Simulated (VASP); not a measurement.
These are PBE GGA, VASP's PBE PAW potentials (set 64) (plane waves; VASP 6.6.1) values and carry that method's errors.

VASP ran on this input.

### KPOINTS
```
Automatic mesh
0
Gamma
1 1 1
0 0 0
```

**POSCAR**
```
Ga32As31P
1
   11.5222104212    -0.0000000000    -0.0000000000
   -0.0000000000    11.5222104212     0.0000000000
    0.0000000000     0.0000000000    11.5222104212
Ga As P
32 31 1
Direct
  0.5000000000   0.0000000000   0.0000000000
  0.7500000000   0.2500000000   0.0000000000
  0.7500000000   0.0000000000   0.2500000000
  0.0000000000   0.0000000000   0.0000000000
  0.2500000000   0.2500000000   0.0000000000
  0.5000000000   0.5000000000   0.0000000000
  0.7500000000   0.7500000000   0.0000000000
  0.2500000000   0.0000000000   0.2500000000
  0.5017910000   0.2543520000   0.2512100000
  0.7456170000   0.4962150000   0.2506040000
  0.5000000000   0.0000000000   0.5000000000
  0.7462370000   0.2480720000   0.4963340000
  0.7500000000   0.0000000000   0.7500000000
  0.0000000000   0.5000000000   0.0000000000
  0.2500000000   0.7500000000   0.0000000000
  0.0000000000   0.2500000000   0.2500000000
  0.2500000000   0.5000000000   0.2500000000
  0.5000000000   0.7500000000   0.2500000000
  0.0000000000   0.0000000000   0.5000000000
  0.2500000000   0.2500000000   0.5000000000
  0.4981490000   0.5003530000   0.4965860000
  0.7500000000   0.7500000000   0.5000000000
  0.2500000000   0.0000000000   0.7500000000
  0.5000000000   0.2500000000   0.7500000000
  0.7500000000   0.5000000000   0.7500000000
  0.0000000000   0.7500000000   0.2500000000
  0.0000000000   0.5000000000   0.5000000000
  0.2500000000   0.7500000000   0.5000000000
  0.0000000000   0.2500000000   0.7500000000
  0.2500000000   0.5000000000   0.7500000000
  0.5000000000   0.7500000000   0.7500000000
  0.0000000000   0.7500000000   0.7500000000
  0.6250000000   0.1250000000   0.1250000000
  0.8750000000   0.3750000000   0.1250000000
  0.8750000000   0.1250000000   0.3750000000
  0.1250000000   0.1250000000   0.1250000000
  0.3750000000   0.3750000000   0.1250000000
  0.6250000000   0.6250000000   0.1250000000
  0.8750000000   0.8750000000   0.1250000000
  0.3750000000   0.1250000000   0.3750000000
  0.8750000000   0.6250000000   0.3750000000
  0.6250000000   0.1250000000   0.6250000000
  0.8750000000   0.3750000000   0.6250000000
  0.8750000000   0.1250000000   0.8750000000
  0.1250000000   0.6250000000   0.1250000000
  0.3750000000   0.8750000000   0.1250000000
  0.1250000000   0.3750000000   0.3750000000
  0.3750000000   0.6250000000   0.3750000000
  0.6250000000   0.8750000000   0.3750000000
  0.1250000000   0.1250000000   0.6250000000
  0.3750000000   0.3750000000   0.6250000000
  0.6250000000   0.6250000000   0.6250000000
  0.8750000000   0.8750000000   0.6250000000
  0.3750000000   0.1250000000   0.8750000000
  0.6250000000   0.3750000000   0.8750000000
  0.8750000000   0.6250000000   0.8750000000
  0.1250000000   0.8750000000   0.3750000000
  0.1250000000   0.6250000000   0.6250000000
  0.3750000000   0.8750000000   0.6250000000
  0.1250000000   0.3750000000   0.8750000000
  0.3750000000   0.6250000000   0.8750000000
  0.6250000000   0.8750000000   0.8750000000
  0.1250000000   0.8750000000   0.8750000000
  0.6207370000   0.3718100000   0.3762860000
```

### INCAR
```
# general
SYSTEM =Ga32As31P
PREC   =Normal
ENCUT  =400
LREAL  =Auto   # projection in real space or not
LASPH  =T   # aspherical one-centre terms
ISYM   =0
NELECT =254.0

# electronic loop
EDIFF  =1E-5
NELM   =100
NELMIN =4
ALGO   =Fast
LMAXMIX=4

# smearing
ISMEAR =0
SIGMA  =0.05   # width (eV)

# functional
GGA    =PE   # PBE

# ions
IBRION =2   # conjugate gradients
NSW    =60   # most ionic steps
ISIF   =2
EDIFFG =-0.03   # ionic stop

# output
LWAVE  =T
LCHARG =F
```

POTCAR, in this order: Ga As P (PBE.64 set). Program: vasp_gam.

Output of the run:

File OSZICAR:
```
       N       E                     dE             d eps       ncg     rms          rms(c)
DAV:   1     0.150768589080E+04    0.15077E+04   -0.91641E+04   320   0.112E+03
DAV:   2    -0.807502080611E+02   -0.15884E+04   -0.15125E+04   408   0.200E+02
DAV:   3    -0.263329174294E+03   -0.18258E+03   -0.17872E+03   384   0.709E+01
DAV:   4    -0.269250739853E+03   -0.59216E+01   -0.58369E+01   368   0.134E+01
DAV:   5    -0.269412201825E+03   -0.16146E+00   -0.16115E+00   416   0.211E+00    0.205E+01
RMM:   6    -0.265292533663E+03    0.41197E+01   -0.64319E+00   320   0.353E+00    0.120E+01
RMM:   7    -0.264627075213E+03    0.66546E+00   -0.97766E+00   320   0.422E+00    0.269E+00
RMM:   8    -0.264543162227E+03    0.83913E-01   -0.16364E+00   320   0.222E+00    0.876E-01
RMM:   9    -0.264509880522E+03    0.33282E-01   -0.12202E-01   323   0.661E-01    0.305E-01
RMM:  10    -0.264517590566E+03   -0.77100E-02   -0.60022E-02   323   0.360E-01    0.264E-01
RMM:  11    -0.264515025470E+03    0.25651E-02   -0.11068E-02   320   0.190E-01    0.463E-02
RMM:  12    -0.264515239745E+03   -0.21427E-03   -0.26130E-03   323   0.819E-02    0.403E-02
RMM:  13    -0.264515308134E+03   -0.68390E-04   -0.31358E-04   340   0.345E-02    0.428E-02
RMM:  14    -0.264515263955E+03    0.44180E-04   -0.47579E-05   247   0.136E-02    0.280E-02
RMM:  15    -0.264515248973E+03    0.14982E-04   -0.15112E-04   319   0.166E-02    0.629E-03
RMM:  16    -0.264515254910E+03   -0.59367E-05   -0.28823E-05   222   0.866E-03
   1 F= -.26451525E+03 E0= -.26447700E+03  d E =-.264515E+03
       N       E                     dE             d eps       ncg     rms          rms(c)
DAV:   1    -0.264547563650E+03   -0.32315E-01   -0.87281E-01   360   0.163E+00    0.409E-01
RMM:   2    -0.264553063074E+03   -0.54994E-02   -0.64043E-02   320   0.463E-01    0.121E-01
RMM:   3    -0.264553928808E+03   -0.86573E-03   -0.97837E-03   335   0.192E-01    0.717E-02
RMM:   4    -0.264553947571E+03   -0.18763E-04   -0.14977E-03   330   0.785E-02    0.352E-02
RMM:   5    -0.264553969020E+03   -0.21449E-04   -0.36822E-04   328   0.378E-02    0.123E-02
RMM:   6    -0.264553975815E+03   -0.67943E-05   -0.10562E-04   297   0.182E-02    0.884E-03
RMM:   7    -0.264553977821E+03   -0.20061E-05   -0.21367E-05   211   0.859E-03
   2 F= -.26455398E+03 E0= -.26451569E+03  d E =-.387229E-01
       N       E                     dE             d eps       ncg     rms          rms(c)
DAV:   1    -0.264559353118E+03   -0.53773E-02   -0.40764E-01   352   0.111E+00    0.278E-01
RMM:   2    -0.264561874933E+03   -0.25218E-02   -0.29298E-02   320   0.315E-01    0.831E-02
RMM:   3    -0.264562248066E+03   -0.37313E-03   -0.42493E-03   327   0.130E-01    0.469E-02
RMM:   4    -0.264562267369E+03   -0.19303E-04   -0.71676E-04   336   0.544E-02    0.247E-02
RMM:   5    -0.264562275338E+03   -0.79689E-05   -0.15078E-04   317   0.251E-02    0.835E-03
RMM:   6    -0.264562278368E+03   -0.30300E-05   -0.39355E-05   233   0.119E-02
   3 F= -.26456228E+03 E0= -.26452397E+03  d E =-.470235E-01
       N       E                     dE             d eps       ncg     rms          rms(c)
DAV:   1    -0.264567930604E+03   -0.56553E-02   -0.13725E-01   352   0.692E-01    0.154E-01
RMM:   2    -0.264568670424E+03   -0.73982E-03   -0.96030E-03   320   0.181E-01    0.486E-02
RMM:   3    -0.264568824055E+03   -0.15363E-03   -0.16669E-03   339   0.769E-02    0.330E-02
RMM:   4    -0.264568820449E+03    0.36061E-05   -0.20389E-04   322   0.300E-02    0.147E-02
RMM:   5    -0.264568824976E+03   -0.45269E-05   -0.62194E-05   275   0.154E-02
   4 F= -.26456882E+03 E0= -.26453049E+03  d E =-.654661E-02
       N       E                     dE             d eps       ncg     rms          rms(c)
DAV:   1    -0.264570432390E+03   -0.16119E-02   -0.11253E-01   336   0.626E-01    0.142E-01
RMM:   2    -0.264571066650E+03   -0.63426E-03   -0.81262E-03   320   0.166E-01    0.448E-02
RMM:   3    -0.264571199688E+03   -0.13304E-03   -0.14258E-03   343   0.708E-02    0.314E-02
RMM:   4    -0.264571195466E+03    0.42219E-05   -0.17181E-04   321   0.274E-02    0.138E-02
RMM:   5    -0.264571199702E+03   -0.42362E-05   -0.54676E-05   261   0.143E-02
   5 F= -.26457120E+03 E0= -.26453285E+03  d E =-.892133E-02
       N       E                     dE             d eps       ncg     rms          rms(c)
DAV:   1    -0.264571227075E+03   -0.31609E-04   -0.37633E-03   376   0.115E-01    0.277E-02
RMM:   2    -0.264571252616E+03   -0.25541E-04   -0.30941E-04   320   0.325E-02    0.887E-03
RMM:   3    -0.264571257645E+03   -0.50285E-05   -0.51330E-05   244   0.139E-02    0.633E-03
RMM:   4    -0.264571257788E+03   -0.14331E-06   -0.69856E-06   180   0.547E-03
   6 F= -.26457126E+03 E0= -.26453290E+03  d E =-.897942E-02
       N       E                     dE             d eps       ncg     rms          rms(c)
DAV:   1    -0.264572497389E+03   -0.12397E-02   -0.48235E-02   336   0.410E-01    0.844E-02
RMM:   2    -0.264572760260E+03   -0.26287E-03   -0.32850E-03   320   0.107E-01    0.274E-02
RMM:   3    -0.264572811551E+03   -0.51291E-04   -0.55015E-04   341   0.446E-02    0.177E-02
RMM:   4    -0.264572810820E+03    0.73080E-06   -0.67492E-05   280   0.172E-02
   7 F= -.26457281E+03 E0= -.26453447E+03  d E =-.155303E-02
       N       E                     dE             d eps       ncg     rms          rms(c)
DAV:   1    -0.264572964390E+03   -0.15284E-03   -0.26608E-02   352   0.305E-01    0.627E-02
RMM:   2    -0.264573111969E+03   -0.14758E-03   -0.18447E-03   320   0.803E-02    0.210E-02
RMM:   3    -0.264573144019E+03   -0.32050E-04   -0.32705E-04   343   0.341E-02    0.141E-02
RMM:   4    -0.264573144161E+03   -0.14233E-06   -0.39377E-05   231   0.131E-02
   8 F= -.26457314E+03 E0= -.26453482E+03  d E =-.188637E-02
```

**OUTCAR**
```
------------------------ aborting loop because EDIFF is reached ----------------------------------------
  FORCE on cell =-STRESS in cart. coord.  units (eV):
  Direction    XX          YY          ZZ          XY          YZ          ZX
  --------------------------------------------------------------------------------------
  Total      -16.3279210    -16.3097566    -16.2796749     -0.5072965     -0.3812935      0.0219709
  in kB      -17.1014946    -17.0824695    -17.0509627     -0.5313309     -0.3993582      0.0230118
  external PRESSURE =     -17.0783089 kB  Pullay stress =       0.0000000 kB
  volume of cell :     1529.70
      direct lattice vectors                 reciprocal lattice vectors
    11.522210421  0.000000000  0.000000000     0.086788903  0.000000000  0.000000000
     0.000000000 11.522210421  0.000000000     0.000000000  0.086788903  0.000000000
     0.000000000  0.000000000 11.522210421     0.000000000  0.000000000  0.086788903
  FREE ENERGIE OF THE ION-ELECTRON SYSTEM (eV)
  ---------------------------------------------------
  free  energy   TOTEN  =      -264.5731441611 eV

  energy  without entropy=     -264.4964868929  energy(sigma->0) =     -264.53481553

 reached required accuracy - stopping structural energy minimisation
```
(Selected blocks of OUTCAR.)

### CONTCAR
```
Ga32As31P
   1.00000000000000
    11.5222104212000005    0.0000000000000000    0.0000000000000000
     0.0000000000000000   11.5222104212000005    0.0000000000000000
     0.0000000000000000    0.0000000000000000   11.5222104212000005
  Ga              As              P
    32    31     1
Direct
     0.4999320264180944    0.0006001380955490    0.0003185632218999
     0.7500536862797629    0.2498061011832328    0.0001139409894005
     0.7498616428905036    0.0001826021871780    0.2496294327141208
     0.9999998239946366    0.0000083942779879    0.9998680690508738
     0.2501900874593770    0.2498097941616161    0.0001402121122484
     0.4998557676715025    0.5003078202080594    0.9998846511830867
     0.7500654799120744    0.7493324710023805    0.0003800291625531
     0.2503119776386872    0.0004417389313975    0.2499449267921848
     0.5025498129435256    0.2532244463724872    0.2527941882877603
     0.7456655984319956    0.4958637052921411    0.2537327215329309
     0.4995807443815367    0.0001319805891828    0.4998064217748333
     0.7461111298758100    0.2525520274055088    0.4964807811893672
     0.7501051938907954    0.0002183180443508    0.7496152657520261
     0.9991926125235385    0.5000740550131072    0.0004170766581611
     0.2499247375511594    0.7500688450280862    0.9998600176163391
     0.9996502200841323    0.2500785750500289    0.2497437077639013
     0.2497373224005345    0.5000409185055436    0.2496785006111172
     0.5000390743403907    0.7499914486713466    0.2495861514713291
     0.9994709042133324    0.0004333245170937    0.5001136748647449
     0.2501376041041281    0.2497961501580365    0.4999516196864002
     0.5022051331203092    0.4971583262736890    0.4967711313740781
     0.7500754817235201    0.7493426168168491    0.4998198572575870
     0.2498988147798424    0.0000129589700930    0.7499759897158164
     0.4998127919773717    0.2501446160558025    0.7496831819444275
     0.7499864549766080    0.4997671507202149    0.7490664486636016
     0.9990114138927715    0.7491626073753085    0.2500991054838960
     0.9990134850834913    0.4999490108192041    0.4999236646872300
     0.2499977106739880    0.7497666454594725    0.5001836347668293
     0.9991336506665921    0.2501696773306794    0.7490870219098041
     0.2501488995026124    0.5000404833556831    0.7495552181094622
     0.5000432914455707    0.7495203019346277    0.7493381456136162
     0.9999807477513661    0.7500154920163502    0.7499468428172377
     0.6247423891541872    0.1258824479816512    0.1258668011638024
     0.8738607803504197    0.3752221686821078    0.1260881883738856
     0.8741325005068945    0.1257534676114292    0.3750918826216805
     0.1250049394347893    0.1249578977290002    0.1250956270484627
     0.3756369496379139    0.3749488502954672    0.1256030111320999
     0.6252177241291906    0.6239582706342927    0.1259862818528701
     0.8750413336787723    0.8749183149274371    0.1250927518626672
     0.3756932250761033    0.1257506732095785    0.3747951911806034
     0.8736534592201882    0.6236088273657814    0.3746242970580779
     0.6249624733604388    0.1255525130691264    0.6243570082332780
     0.8737630062391643    0.3745093413347589    0.6237604122816282
     0.8750865915560834    0.1250616394518693    0.8750236421366815
     0.1248911996712547    0.6251093803164628    0.1250461668724810
     0.3749701573672569    0.8750667030119954    0.1250048797942439
     0.1248914570469857    0.3750168561335715    0.3751570920457508
     0.3755226172871921    0.6244976660790844    0.3749356301086978
     0.6250784795650188    0.8749654881339899    0.3750676784793546
     0.1249986633214423    0.1250844210970704    0.6250540419676769
     0.3756355421207347    0.3752021738515173    0.6242419197653994
     0.6247305957987084    0.6240353263499211    0.6240104765745967
     0.8749702859302200    0.8747847848942956    0.6249361717711632
     0.3750839150372874    0.1250011684086720    0.8750269692058023
     0.6251097941041767    0.3750474071265439    0.8750030324249448
     0.8748857428162724    0.6248134994175416    0.8748412804975102
     0.1248189104463567    0.8749054139607969    0.3748607261512609
     0.1247548528333977    0.6248268495780746    0.6249550287175630
     0.3750449973941231    0.8749786725744473    0.6250806003050330
     0.1247676972968012    0.3749684262348227    0.8750802181607211
     0.3750004270980695    0.6250856433123478    0.8749651630169011
     0.6249168541946102    0.8748773097436735    0.8751974821689019
     0.1250528270790737    0.8749857143310210    0.8751035392143398
     0.6238672886473076    0.3744119413293531    0.3755566130330566
```

The cell is charged, with a uniform compensating background. The supercell is sampled at Γ alone, which is coarse: total energies, pressure and levels can be off, energies of defects by several tenths of an eV.

The cell is a supercell with a defect, built from GaAs (zinc blende): P_As, charge +2. P has as many valence electrons as As, so the two missing electrons are holes at the top of the valence band, shared by three nearly degenerate levels, and don't come from a defect level in the gap. The run is not spin-polarised, so no state with unpaired spins was tried.
